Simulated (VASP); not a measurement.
All values below come from PBE GGA, VASP's PBE PAW potentials (set 64) (plane waves; VASP 6.6.1).

Input for VASP

**INCAR**
```
! general
SYSTEM  = MnO2
PREC    = Accurate
ENCUT   = 620
LREAL   = F
LASPH   = T

! electronic loop
EDIFF   = 1E-6
NELM    = 100
ALGO    = Normal
LMAXMIX = 4

! smearing
ISMEAR  = 1
SIGMA   = 0.1

! functional
GGA     = PE

! spin
ISPIN   = 2
MAGMOM  = 2.5 -2.5 -0.0 0.0 0.0 -0.0

! ions
IBRION  = 2
NSW     = 40
ISIF    = 3
EDIFFG  = -0.02
PSTRESS = 450

! output
LWAVE   = F
LCHARG  = F
LORBIT  = 10
```

### POSCAR
```
MnO2
1
    4.2074523807     0.0000000000     0.0000000000
   -0.0000000000     4.2074523807     0.0000000000
    0.0000000000     0.0000000000     2.7568200633
Mn O
2 4
Direct
  0.0000000000   0.0000000000   0.0000000000
  0.5000000000   0.5000000000   0.5000000000
  0.3014109223   0.3014109223   0.0000000000
  0.8014109223   0.1985890777   0.5000000000
  0.1985890777   0.8014109223   0.5000000000
  0.6985890777   0.6985890777   0.0000000000
```

**KPOINTS**
```
kpoints
0
gamma
 7 7 11
0 0 0
```

POTCAR, in this order: Mn_pv O (PBE.64 set). Program: vasp_std.

Problem. Estimate the energy per atom (σ→0), size of the Mn site moments, band gap (on the k-mesh).

Solution. 
| Property | Value |
|---|---|
| energy per atom (σ→0) | -7.829 eV/atom |
| Mn site moments (size) | 2.29 μB |
| band gap (on the k-mesh) | none (metal, semimetal or under 0.01 eV) |

File OSZICAR:
```
...
DAV:  10    -0.469784914569E+02   -0.14624E-01   -0.16894E-01  7634   0.346E+00    0.161E+00
DAV:  11    -0.469771134943E+02    0.13780E-02   -0.12395E-02  8130   0.119E+00    0.635E-01
DAV:  12    -0.469760067335E+02    0.11068E-02   -0.87769E-03  8486   0.144E+00    0.194E-01
DAV:  13    -0.469760942491E+02   -0.87516E-04   -0.59752E-04  7698   0.191E-01    0.540E-02
DAV:  14    -0.469760902112E+02    0.40379E-05   -0.17720E-04  8406   0.102E-01    0.406E-02
DAV:  15    -0.469760845196E+02    0.56916E-05   -0.50851E-05  7864   0.955E-02    0.175E-02
DAV:  16    -0.469760847461E+02   -0.22654E-06   -0.46820E-06  6456   0.287E-02
   1 F= -.33268884E+02 E0= -.33268906E+02  d E =-.332689E+02  mag=     0.0000
```

The compound is antiferromagnetic MnO2, held in the rutile structure by symmetry; distorted or denser phases weren't tried. F and E0 in the last OSZICAR line include the pressure–volume term. It was relaxed first under an external pressure of 45 GPa.
